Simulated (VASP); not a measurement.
# BeAg (Pm-3m) in VASP: a series of runs, part 2 of 2

VASP 6.6.1.

## 3. Single point, PBEsol

This run uses another cell than the first one, of 12.32 Å³/atom.

File INCAR:

```
SYSTEM = BeAg
  ALGO = Normal
  EDIFF = 1E-6
  ENCUT = 600
  GGA = PS
  GGA_COMPAT = .FALSE.
  ISIF = 2
  ISMEAR = 1
  LASPH = .TRUE.
  LCHARG = .FALSE.
  LREAL = .FALSE.
  LWAVE = .FALSE.
  NBANDS = 14
  NELM = 120
  PREC = Accurate
  SIGMA = 0.05
```

File KPOINTS:

```
k-points
0
G
  16 16 16
  0 0 0
```

File POSCAR:

```
BeAg
1.0
    2.9096136396      0.0000000000      0.0000000000
    0.0000000000      2.9096136396      0.0000000000
    0.0000000000      0.0000000000      2.9096136396
Be Ag
1 1
Direct
    0.0000000000      0.0000000000      0.0000000000
    0.5000000000      0.5000000000      0.5000000000
```

Potentials or basis: VASP PAW PBE potentials, release 64 (Be, Ag).

Started as:

```sh
> cat potpaw_PBE.64/Be/POTCAR potpaw_PBE.64/Ag/POTCAR > POTCAR
> mpirun -np 1 vasp_std > vasp.out
```

OUTCAR:

```text
SYSTEM = BeAg
   EDIFF = 1E-6
   ENCUT = 600
   GGA = PS
   ISIF = 2
   ISMEAR = 1
   LASPH = .TRUE.
   LREAL = .FALSE.
   NELM = 120
   PREC = Accurate

 ion  position               nearest neighbor table
   1  0.000  0.000  0.000-   2 2.52   2 2.52   2 2.52   2 2.52   2 2.52   2 2.52   2 2.52   2 2.52

   2  0.500  0.500  0.500-   1 2.52   1 2.52   1 2.52   1 2.52   1 2.52   1 2.52   1 2.52   1 2.52

  LATTYP: Found a simple cubic cell.
 ALAT       =     2.9096136396

  Lattice vectors:

 A1 = (   2.9096136396,   0.0000000000,   0.0000000000)
 A2 = (   0.0000000000,   2.9096136396,   0.0000000000)
 A3 = (   0.0000000000,   0.0000000000,   2.9096136396)

Analysis of symmetry for initial positions (statically):
=====================================================================
 Subroutine PRICEL returns:
 Original cell was already a primitive cell.

 Routine SETGRP: Setting up the symmetry group for a
 simple cubic supercell.

 Subroutine GETGRP returns: Found 48 space group operations
 (whereof 48 operations were pure point group operations)
 out of a pool of 48 trial point group operations.

The static configuration has the point symmetry O_h .

Analysis of symmetry for dynamics (positions and initial velocities):
=====================================================================
 Subroutine PRICEL returns:
 Original cell was already a primitive cell.

 Routine SETGRP: Setting up the symmetry group for a
 simple cubic supercell.

 Subroutine GETGRP returns: Found 48 space group operations
 (whereof 48 operations were pure point group operations)
 out of a pool of 48 trial point group operations.

The dynamic configuration has the point symmetry O_h .

 Subroutine INISYM returns: Found 48 space group operations
 (whereof 48 operations are pure point group operations),
 and found     1 'primitive' translations

----------------------------------------------------------------------------------------

                                     Primitive cell

  volume of cell :      24.6324

  direct lattice vectors                    reciprocal lattice vectors
     2.909613640  0.000000000  0.000000000     0.343688243  0.000000000  0.000000000
     0.000000000  2.909613640  0.000000000     0.000000000  0.343688243  0.000000000
     0.000000000  0.000000000  2.909613640     0.000000000  0.000000000  0.343688243

  length of vectors
     2.909613640  2.909613640  2.909613640     0.343688243  0.343688243  0.343688243

  position of ions in fractional coordinates (direct lattice)
     0.000000000  0.000000000  0.000000000
     0.500000000  0.500000000  0.500000000

  ion indices of the primitive-cell ions
   primitive index   ion index
                 1           1
                 2           2

----------------------------------------------------------------------------------------

 KPOINTS: k-points

Automatic generation of k-mesh.
 Grid dimensions read from file:
 generate k-points for:   16   16   16

 Generating k-lattice:

  Cartesian coordinates                     Fractional coordinates (reciprocal lattice)
     0.021480515  0.000000000  0.000000000     0.062500000  0.000000000  0.000000000
     0.000000000  0.021480515  0.000000000     0.000000000  0.062500000  0.000000000
     0.000000000  0.000000000  0.021480515     0.000000000  0.000000000  0.062500000

  Length of vectors
     0.021480515  0.021480515  0.021480515

  Shift w.r.t. Gamma in fractional coordinates (k-lattice)
     0.000000000  0.000000000  0.000000000

 Subroutine IBZKPT returns following result:
 ===========================================

 Found    165 irreducible k-points:

 Following reciprocal coordinates:
            Coordinates               Weight
  0.000000  0.000000  0.000000      1.000000
  0.062500  0.000000  0.000000      6.000000
  0.125000  0.000000  0.000000      6.000000
  0.187500  0.000000  0.000000      6.000000
  0.250000  0.000000  0.000000      6.000000
  0.312500  0.000000  0.000000      6.000000
[... 16 lines left out ...]
  0.437500  0.125000  0.000000     24.000000
  0.500000  0.125000  0.000000     12.000000
 [... further k-points ...]
   k-points           NKPTS =    165   k-points in BZ     NKDIM =    165   number of bands    NBANDS=     14
   number of dos      NEDOS =    301   number of ions     NIONS =      2
   total plane-waves  NPLWV =  13824
   dimension x,y,z NGX =    24 NGY =   24 NGZ =   24
   dimension x,y,z NGXF=    48 NGYF=   48 NGZF=   48
   ions per type =               1   1
   NGX,Y,Z   is equivalent  to a cutoff of  13.71, 13.71, 13.71 a.u.
   NGXF,Y,Z  is equivalent  to a cutoff of  27.43, 27.43, 27.43 a.u.
 SYSTEM =  BeAg
   PREC   = accura    normal or accurate (medium, high low for compatibility)
   ISTART =      0    job   : 0-new  1-cont  2-samecut
   ICHARG =      2    charge: 1-file 2-atom 10-const
   ISPIN  =      1    spin polarized calculation?
   LNONCOLLINEAR =      F non collinear calculations
   LSORBIT =      F    spin-orbit coupling
   LASPH  =      T    aspherical Exc in radial PAW
   ENCUT  =  600.0 eV  44.10 Ry    6.64 a.u.   5.81  5.81  5.81*2*pi/ulx,y,z
   NELM   =    120;   NELMIN=  2; NELMDL= -5     # of ELM steps
   EDIFF  = 0.1E-05   stopping-criterion for ELM
   LREAL  =      F    real-space projection
   EDIFFG = 0.1E-04   stopping-criterion for IOM
   NSW    =      0    number of steps for IOM
   IBRION =     -1    ionic relax: 0-MD 1-quasi-New 2-CG
   NFREE  =      0    steps in history (QN), initial steepest desc. (CG)
   ISIF   =      2    stress and relaxation
   ISYM   =      2    0-nonsym 1-usesym 2-fastsym
   POTIM  = 0.5000    time-step for ionic-motion
   TEBEG  =    0.0;   TEEND  =   0.0 temperature during run
   PSTRESS=    0.0 pullay stress
   NELECT =      13.0000    total number of electrons
   NUPDOWN=      -1.0000    fix difference up-down
   EMIN   =  10.00;   EMAX   =-10.00  energy-range for DOS
   EFERMI =   0.00;   METHOD = LEGACY
   ISMEAR =     1;   SIGMA  =   0.05  broadening in eV -4-tet -1-fermi 0-gaus
   EFERMI_NEDOS =   21; number of points for ismear=-14 and -15
   IALGO  =     38    algorithm
   IMIX   =      4    mixing-type and parameters
     AMIX     =   0.40;   BMIX     =  1.00
     AMIX_MAG =   1.60;   BMIX_MAG =  1.00
  volume/ion in A,a.u.               =      12.32        83.11
  Fermi-wavevector in a.u.,A,eV,Ry     =   1.322982  2.500074 23.814026  1.750282
  Thomas-Fermi vector in A             =   2.452623
   LORBIT       =      0    0 simple, 1 ext, 2 COOP (PROOUT), +10 PAW based schemes
   GGA     = PS    functional components
   LHFCALC =     F    Hartree Fock is set to
   AEXX    =    0.0000 exact exchange contribution
   IVDW    =     0    specifies the selected vdW correction
   LEPSILON=     F    determine dielectric tensor
   LRPA    =     F    only Hartree local field effects (RPA)
 non-spin polarized calculation
 Methfessel and Paxton  Order N= 1 SIGMA  =   0.05
  energy-cutoff  :      600.00
  volume of cell :       24.63
 maximum number of plane-waves:       844
 NGX is ok and might be reduce to    24
   NGX = 11   NGY = 11   NGZ = 11

 number of electron      13.0000000 magnetization

 Free energy of the ion-electron system (eV)
  ---------------------------------------------------
  ext. energy  EPLUGINS =         0.00000000
  ---------------------------------------------------
  free energy    TOTEN  =        -7.12308681 eV

  energy without entropy =       -7.12301087  energy(sigma->0) =       -7.12306149

 E-fermi :   8.6479     XC(G=0): -11.9656

 val. band max:        8.6418229772   @ k =   0.3125   0.0625   0.0625
 cond. band min:       8.6849538374   @ k =   0.3125   0.3125   0.0000
 fundamental gap:      0.0431308603
 Fermi energy:         8.6478838234

 k-point     1 :       0.0000    0.0000    0.0000
  band No.  band energies     occupation
      1      -1.0925      2.00000
      2       1.8637      2.00000
      3       1.8637      2.00000
      4       4.0445      2.00000
      5       4.0445      2.00000
      6       4.0445      2.00000
      7      13.2392      0.00000
      8      13.2392      0.00000
      9      13.2392      0.00000
     10      20.9037      0.00000
     11      20.9037      0.00000
     12      22.6013      0.00000
     13      30.7415      0.00000
     14      30.7415      0.00000
[... 375 lines left out ...]
 k-point    24 :       0.5000    0.1250    0.0000
  band No.  band energies     occupation
      1       1.4286      2.00000
      2       2.3209      2.00000
      3       2.3918      2.00000
      4       3.1154      2.00000
      5       4.0145      2.00000
      6       4.3335      2.00000
      7       6.3397      2.00000
      8      15.8658      0.00000
      9      17.2577      0.00000
     10      18.6487      0.00000
     11      21.0214      0.00000
     12      22.1126      0.00000
     13      23.3309      0.00000
     14      24.5303      0.00000

 [... further k-points ...]
[... 5 lines left out ...]
  --------------------------------------------------------------------------------------
  -------------------------------------------------------------------------------------
  Total       -0.0190237     -0.0190237     -0.0190237     -0.0000000     -0.0000000      0.0000000
  in kB       -1.2373713     -1.2373713     -1.2373713     -0.0000000     -0.0000000      0.0000000
  external PRESSURE =      -1.2373713 kB  Pullay stress =       0.0000000 kB

 VOLUME and BASIS-vectors are now :
 -----------------------------------------------------------------------------
  energy-cutoff  :      600.00
  volume of cell :       24.63
      direct lattice vectors                 reciprocal lattice vectors
     2.909613640  0.000000000  0.000000000     0.343688243  0.000000000  0.000000000
     0.000000000  2.909613640  0.000000000     0.000000000  0.343688243  0.000000000
     0.000000000  0.000000000  2.909613640     0.000000000  0.000000000  0.343688243

 POSITION                                       TOTAL-FORCE (eV/Angst)
 -----------------------------------------------------------------------------------
      0.00000      0.00000      0.00000         0.000000      0.000000      0.000000
      1.45481      1.45481      1.45481         0.000000      0.000000      0.000000
 -----------------------------------------------------------------------------------
    total drift:                                0.000000     -0.000000     -0.000000

  FREE ENERGIE OF THE ION-ELECTRON SYSTEM (eV)
  ---------------------------------------------------
  free  energy   TOTEN  =        -7.1230868058 eV

  energy  without entropy=       -7.1230108652  energy(sigma->0) =       -7.12306149
```

OSZICAR:

```text
N       E                     dE             d eps       ncg     rms          rms(c)
DAV:   1     0.603541361703E+02    0.60354E+02   -0.70053E+03  4644   0.950E+02
DAV:   2    -0.718358994666E+01   -0.67538E+02   -0.62876E+02  5532   0.208E+02
DAV:   3    -0.837720657840E+01   -0.11936E+01   -0.11914E+01  5694   0.277E+01
DAV:   4    -0.838080764562E+01   -0.36011E-02   -0.36009E-02  5412   0.180E+00
DAV:   5    -0.838084751138E+01   -0.39866E-04   -0.39866E-04  5598   0.178E-01    0.907E+00
DAV:   6    -0.718862694800E+01    0.11922E+01   -0.73613E+00  5004   0.242E+01    0.501E+00
DAV:   7    -0.714038823328E+01    0.48239E-01   -0.19200E-01  4860   0.441E+00    0.242E+00
DAV:   8    -0.712406353163E+01    0.16325E-01   -0.43559E-03  5670   0.599E-01    0.377E-01
DAV:   9    -0.712308094302E+01    0.98259E-03   -0.14589E-03  5466   0.335E-01    0.333E-02
DAV:  10    -0.712308920341E+01   -0.82604E-05   -0.31927E-05  5490   0.467E-02    0.250E-02
DAV:  11    -0.712308687682E+01    0.23266E-05   -0.63527E-06  5178   0.224E-02    0.950E-04
DAV:  12    -0.712308680580E+01    0.71027E-07   -0.19499E-07  2682   0.377E-03
   1 F= -.71230868E+01 E0= -.71230615E+01  d E =-.759406E-04
```

stdout:

```text
POSCAR found type information on POSCAR BeAg
 POSCAR found :  2 types and       2 ions
 scaLAPACK will be used
 -----------------------------------------------------------------------------
|                                                                             |
|                                                                             |
|     You enforced a specific xc type in the INCAR file but a different       |
|     I HOPE YOU KNOW WHAT YOU ARE DOING!                                     |
|                                                                             |
 -----------------------------------------------------------------------------

 LDA part: xc-table for (Slater+PW92), standard interpolation
 POSCAR, INCAR and KPOINTS ok, starting setup
 FFT: planning ... GRIDC
 FFT: planning ... GRID_SOFT
 FFT: planning ... GRID
 WAVECAR not read
 entering main loop
```

Wall time 45 s (1 thread of Intel Xeon 8259CL, shared host); peak memory 0.19 GiB.

Results:

```
Free energy            : -7.1231 eV
Pressure               : -0.1 GPa
Band gap on the k mesh : zero (an odd number of electrons rules out a gap without spin polarisation)
```

Levels at points of the mesh, in eV from the Fermi level:
```csv
k point,band 3,band 4,band 5,band 6,band 7,band 8,band 9,band 10,band 11,band 12
"(0.00, 0.00, 0.00)",-6.78,-4.60,-4.60,-4.60,4.59,4.59,4.59,12.26,12.26,13.95
"(0.50, 0.00, 0.00)",-5.58,-5.58,-5.08,-4.51,-2.32,8.69,8.69,10.90,12.90,12.90
"(0.50, 0.50, 0.00)",-5.27,-5.27,-3.85,-2.29,-2.29,3.02,3.66,8.09,14.30,14.30
"(0.50, 0.50, 0.50)",-7.22,-3.80,-3.80,3.95,4.22,4.22,4.22,4.65,4.65,4.65
```

Caveat: the PAW data sets were made with another functional, which shifts forces and pressure a little.

## 4. Single point, PBEsol

This run uses another cell than the first one, of 12.32 Å³/atom.

File INCAR:

```
PREC = Accurate ; ENCUT = 600
EDIFF = 1E-6 ; ISMEAR = 1
SIGMA = 0.05 ; LREAL = False
LASPH = True ; NELM = 120
ALGO = Normal ; ISIF = 2
LWAVE = False ; LCHARG = False
GGA = PS ; NBANDS = 14
GGA_COMPAT = False
```

File KPOINTS:

```
Automatic mesh
0
Gamma
  16 16 16
```

POSCAR is that of step 3.

Started as:

```sh
> cat potpaw_PBE.64/Be/POTCAR potpaw_PBE.64/Ag/POTCAR > POTCAR
> mpirun -np 1 vasp_std > vasp.out
```

It took 43 s on 1 thread of Intel Xeon 8259CL, shared host; peak memory 0.19 GiB.

It converged, with:

```
Free energy            : -7.1231 eV
Pressure               : -0.1 GPa
Band gap on the k mesh : zero (an odd number of electrons rules out a gap without spin polarisation)
```

Levels at points of the mesh, in eV from the Fermi level:
| k point | band 4 | band 5 | band 6 | band 7 | band 8 | band 9 | band 10 | band 11 |
| --- | --- | --- | --- | --- | --- | --- | --- | --- |
| (0.00, 0.00, 0.00) | -4.60 | -4.60 | -4.60 | 4.59 | 4.59 | 4.59 | 12.26 | 12.26 |
| (0.50, 0.00, 0.00) | -5.58 | -5.08 | -4.51 | -2.32 | 8.69 | 8.69 | 10.90 | 12.90 |
| (0.50, 0.50, 0.00) | -5.27 | -3.85 | -2.29 | -2.29 | 3.02 | 3.66 | 8.09 | 14.30 |
| (0.50, 0.50, 0.50) | -3.80 | -3.80 | 3.95 | 4.22 | 4.22 | 4.22 | 4.65 | 4.65 |

Caveat: the PAW data sets were made with another functional, which shifts forces and pressure a little.

The gap in the log of VASP goes by the Fermi energy; the results here count the filled bands.